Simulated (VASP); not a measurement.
Method: PBE GGA, VASP's PBE PAW potentials (set 64) (plane waves; VASP).

VASP input:

File KPOINTS:
```
Automatic mesh
0
Gamma
6 6 4
0 0 0
```

INCAR:
```
SYSTEM = MoC
PREC = Accurate
ENCUT = 520
EDIFF = 1E-2
NELM = 100
ALGO = Normal
LREAL = .FALSE.
LASPH = .TRUE.
ISMEAR = 0
SIGMA = 0.05
GGA = PE
LMAXMIX = 4
LWAVE = .FALSE.
LCHARG = .FALSE.
ISIF = 2
```

**POSCAR**
```
MoC
5.5246320
  0.7174861602   0.0000000000   0.0000000000
 -0.3587429896   0.6213612056   0.0000000000
  0.0000000000   0.0000000000   1.0000000000
Mo C
2 2
direct
  0.0000000000   0.0000000000   0.0000000000
  0.0000000000   0.0000000000   0.5000000000
  0.3333330000   0.6666670000   0.2500000000
  0.6666670000   0.3333330000   0.7500000000
```

POTCAR, in this order: Mo_sv C (PBE.64 set). Program: vasp_std.

### Question
Predict the energy per atom (σ→0), pressure, band gap (on the k-mesh).

### Answer

The energy per atom (σ→0) is -7.651 eV/atom and the band gap (on the k-mesh) is none (metal, semimetal or under 0.01 eV). The pressure is -46.34 GPa.

### OSZICAR
```
...
DAV:   4    -0.372866922099E+02   -0.36589E+00   -0.35344E+00  1148   0.975E+00
DAV:   5    -0.373015021257E+02   -0.14810E-01   -0.14769E-01  1112   0.153E+00    0.178E+01
DAV:   6    -0.373040276725E+02   -0.25255E-02   -0.14167E+02  1158   0.456E+01    0.175E+01
DAV:   7    -0.307075258855E+02    0.65965E+01   -0.42162E+01  1214   0.245E+01    0.303E+00
DAV:   8    -0.306414915809E+02    0.66034E-01   -0.89780E-01  1104   0.537E+00    0.159E+00
DAV:   9    -0.306098930366E+02    0.31599E-01   -0.18864E-01  1094   0.251E+00    0.630E-01
DAV:  10    -0.306101956904E+02   -0.30265E-03   -0.20345E-02   768   0.993E-01
   1 F= -.30610196E+02 E0= -.30603213E+02  d E =-.139664E-01
```

The structure was generated: MoC was put into the NiAs type (P6_3/mmc), which need not be its known phase. The cell was not relaxed and is strongly stretched, as the large negative pressure shows, so the energy is not that of the equilibrium crystal. The run has no spin polarisation. The k-mesh is coarse (spacing up to 0.31 per Å, 2π included), so the numbers may not be converged in it. The run is one of a series of settings (EDIFF = 1E-2 against the base run), some of them coarse on purpose.
